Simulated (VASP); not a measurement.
All values below come from PBE GGA, VASP's PBE PAW potentials (set 64) (plane waves; VASP).

A VASP calculation is set up with these files.

POSCAR:
```
TaC
3.1027450
  0.0000000000   0.7142398102   0.6999012165
  0.7008423187   0.0000000000   0.6999012165
  0.7008423187   0.7142398102   0.0000000000
Ta C
1 1
Cart
  0.0000000000   0.0000000000   0.0000000000
  0.7301389293   0.7142398102   0.6999012165
```

**INCAR**
```
# general
SYSTEM =TaC
PREC   =Accurate
ENCUT  =520
LREAL  =.FALSE.
LASPH  =.TRUE.

# electronic loop
EDIFF  =1E-6
NELM   =100
ALGO   =Normal
LMAXMIX=6

# smearing
ISMEAR =1
SIGMA  =0.1

# functional
GGA    =PE

# ions
ISIF   =2

# output
LWAVE  =.FALSE.
LCHARG =.FALSE.
```

KPOINTS:
```
Automatic mesh
0
Gamma
13 13 13
0 0 0
```

POTCAR, in this order: Ta_pv C (PBE.64 set). Program: vasp_std.

What VASP printed:

File OUTCAR:
```
 ion  position               nearest neighbor table
   1  0.000  0.000  0.000-   2 2.08   2 2.17   2 2.17   2 2.22   2 2.22   2 2.27
   2  0.479  0.521  0.521-   1 2.08   1 2.17   1 2.17   1 2.22   1 2.22   1 2.27
  LATTYP: Found a face centered orthorhombic cell.
 ALAT       =     4.3432300000
 B/A-ratio  =     1.0013446214
 C/A-ratio  =     1.0204865964
 Subroutine PRICEL returns:
 Original cell was already a primitive cell.
 Subroutine GETGRP returns: Found  4 space group operations
The static configuration has the point symmetry C_2v.
The dynamic configuration has the point symmetry C_2v.
 Subroutine INISYM returns: Found  4 space group operations
 Subroutine IBZKPT returns following result:
 Found    343 irreducible k-points:

 Following reciprocal coordinates:
            Coordinates               Weight
  0.000000  0.000000  0.000000      1.000000
  0.076923  0.000000 -0.000000      8.000000
  0.153846  0.000000 -0.000000      8.000000
  0.230769  0.000000  0.000000      8.000000
  0.307692  0.000000 -0.000000      8.000000
  0.384615  0.000000 -0.000000      8.000000
  0.461538 -0.000000  0.000000      8.000000
  0.076923  0.076923  0.000000      2.000000
  0.153846  0.076923  0.000000      8.000000
  0.230769  0.076923 -0.000000      8.000000
  0.307692  0.076923 -0.000000      8.000000
  0.384615  0.076923 -0.000000      8.000000
  0.461538  0.076923  0.000000      8.000000
 -0.461538  0.076923  0.000000      8.000000
 -0.384615  0.076923 -0.000000      8.000000
 -0.307692  0.076923  0.000000      8.000000
 -0.230769  0.076923  0.000000      8.000000
 -0.153846  0.076923 -0.000000      8.000000
 -0.076923  0.076923  0.000000      4.000000
  0.153846  0.153846  0.000000      2.000000
  0.230769  0.153846  0.000000      8.000000
  0.307692  0.153846 -0.000000      8.000000
  0.384615  0.153846  0.000000      8.000000
  0.461538  0.153846  0.000000      8.000000
 -0.461538  0.153846  0.000000      8.000000
 -0.384615  0.153846  0.000000      8.000000
 -0.307692  0.153846  0.000000      8.000000
 -0.230769  0.153846  0.000000      8.000000
 -0.153846  0.153846  0.000000      4.000000
  0.230769  0.230769  0.000000      2.000000
  0.307692  0.230769  0.000000      8.000000
  0.384615  0.230769 -0.000000      8.000000
  0.461538  0.230769  0.000000      8.000000
 -0.461538  0.230769  0.000000      8.000000
 -0.384615  0.230769 -0.000000      8.000000
 -0.307692  0.230769  0.000000      8.000000
 -0.230769  0.230769  0.000000      4.000000
  0.307692  0.307692  0.000000      2.000000
  0.384615  0.307692  0.000000      8.000000
  0.461538  0.307692  0.000000      8.000000
   k-points           NKPTS =    343   k-points in BZ     NKDIM =    343   number of bands    NBANDS=     11
   number of dos      NEDOS =    301   number of ions     NIONS =      2
   total plane-waves  NPLWV =  13824
   dimension x,y,z NGX =    24 NGY =   24 NGZ =   24
   dimension x,y,z NGXF=    48 NGYF=   48 NGZF=   48
   ions per type =               1   1
   PREC   = accura    normal or accurate (medium, high low for compatibility)
   ISTART =      0    job   : 0-new  1-cont  2-samecut
   ICHARG =      2    charge: 1-file 2-atom 10-const
   ISPIN  =      1    spin polarized calculation?
   LNONCOLLINEAR =      F non collinear calculations
   LSORBIT =      F    spin-orbit coupling
   INIWAV =      1    electr: 0-lowe 1-rand  2-diag
   ENCUT  =  520.0 eV  38.22 Ry    6.18 a.u.   5.77  5.71  5.77*2*pi/ulx,y,z
   NELM   =    100;   NELMIN=  2; NELMDL= -5     # of ELM steps
   EDIFF  = 0.1E-05   stopping-criterion for ELM
   LREAL  =      F    real-space projection
...
```

### OSZICAR
```
       N       E                     dE             d eps       ncg     rms          rms(c)
DAV:   1     0.800130282475E+02    0.80013E+02   -0.83494E+03  7546   0.135E+03
DAV:   2    -0.221765227340E+02   -0.10219E+03   -0.98153E+02  8670   0.324E+02
DAV:   3    -0.254279245823E+02   -0.32514E+01   -0.31703E+01  9562   0.515E+01
DAV:   4    -0.254722148785E+02   -0.44290E-01   -0.44038E-01  8733   0.562E+00
DAV:   5    -0.254729469940E+02   -0.73212E-03   -0.73198E-03  9609   0.555E-01    0.283E+01
DAV:   6    -0.220698573944E+02    0.34031E+01   -0.15199E+01  8177   0.322E+01    0.112E+01
DAV:   7    -0.220277518348E+02    0.42106E-01   -0.28063E-01  8671   0.510E+00    0.655E+00
DAV:   8    -0.220041295295E+02    0.23622E-01   -0.50057E-02  8312   0.214E+00    0.363E-01
DAV:   9    -0.220031150569E+02    0.10145E-02   -0.81646E-03  8640   0.612E-01    0.161E-01
DAV:  10    -0.220029689063E+02    0.14615E-03   -0.11183E-03  8500   0.338E-01    0.274E-02
DAV:  11    -0.220029612108E+02    0.76954E-05   -0.37775E-05  8884   0.707E-02    0.166E-02
DAV:  12    -0.220029591359E+02    0.20749E-05   -0.51403E-06  8444   0.242E-02    0.467E-03
DAV:  13    -0.220029589863E+02    0.14964E-06   -0.11970E-07  4151   0.452E-03
   1 F= -.22002959E+02 E0= -.22002963E+02  d E =0.119364E-04
```

File OUTCAR:
```
------------------------ aborting loop because EDIFF is reached ----------------------------------------
  FORCE on cell =-STRESS in cart. coord.  units (eV):
  Direction    XX          YY          ZZ          XY          YZ          ZX
  --------------------------------------------------------------------------------------
  Total        4.8301275      2.0224353      4.2625304      0.0000000      0.0000000      0.0000000
  in kB      369.7428675    154.8160003    326.2937143      0.0000000      0.0000000      0.0000000
  external PRESSURE =     283.6175274 kB  Pullay stress =       0.0000000 kB
  volume of cell :       20.93
      direct lattice vectors                 reciprocal lattice vectors
     0.000000000  2.216104000  2.171615000    -0.229934216  0.225621180  0.230243390
     2.174535000  0.000000000  2.171615000     0.229934216 -0.225621180  0.230243390
     2.174535000  2.216104000  0.000000000     0.229934216  0.225621180 -0.230243390
  FREE ENERGIE OF THE ION-ELECTRON SYSTEM (eV)
  ---------------------------------------------------
  free  energy   TOTEN  =       -22.0029589863 eV

  energy  without entropy=      -22.0029709226  energy(sigma->0) =      -22.00296297
```
(Selected blocks of OUTCAR.)

### OUTCAR
```
 val. band max:        8.9502575323   @ k =  -0.2308   0.0769   0.1538

 cond. band min:       8.9597444880   @ k =   0.3846   0.0769   0.1538


 Fermi energy:         8.9526956257

 k-point     1 :       0.0000    0.0000    0.0000
  band No.  band energies     occupation
      1     -25.9439      2.00000
      2     -25.9404      2.00000
      3     -25.9244      2.00000
      4      -6.2383      2.00000
      5       7.0229      2.00000
      6       7.2239      2.00000
      7       7.6084      2.00000
      8       7.9957      2.00000
      9       8.7808      2.03548
     10       8.8637      2.01919
     11       9.5840     -0.00000

 k-point     2 :       0.0769    0.0000   -0.0000
  band No.  band energies     occupation
      1     -25.9916      2.00000
      2     -25.9479      2.00000
      3     -25.9338      2.00000
      4      -6.0566      2.00000
      5       6.3708      2.00000
      6       6.7895      2.00000
      7       7.2320      2.00000
      8       7.9649      2.00000
      9       8.2466      2.00000
     10       9.0047      0.23791
     11      10.8332     -0.00000

 k-point     3 :       0.1538    0.0000   -0.0000
  band No.  band energies     occupation
      1     -26.1380      2.00000
      2     -25.9643      2.00000
      3     -25.9474      2.00000
      4      -5.5353      2.00000
      5       5.1148      2.00000
      6       5.7944      2.00000
      7       6.0645      2.00000
      8       8.3909      2.00000
      9       8.4789      2.00000
     10       9.4591     -0.00000
     11      12.6172      0.00000

 k-point     4 :       0.2308    0.0000    0.0000
  band No.  band energies     occupation
      1     -26.3391      2.00000
      2     -25.9874      2.00000
      3     -25.9651      2.00000
      4      -4.7387      2.00000
      5       3.7734      2.00000
      6       4.7933      2.00000
      7       4.9624      2.00000
      8       9.1467     -0.01930
      9       9.1937     -0.00343
...
```

Unless said otherwise, spin-orbit coupling is left out, though it shifts the bands of the heavy elements here.

The compound is TaC in the rock salt structure. The cell was not relaxed at this level, atoms are displaced from their ideal sites. The electron count is odd and the run is not spin-polarised, which forces a metal.
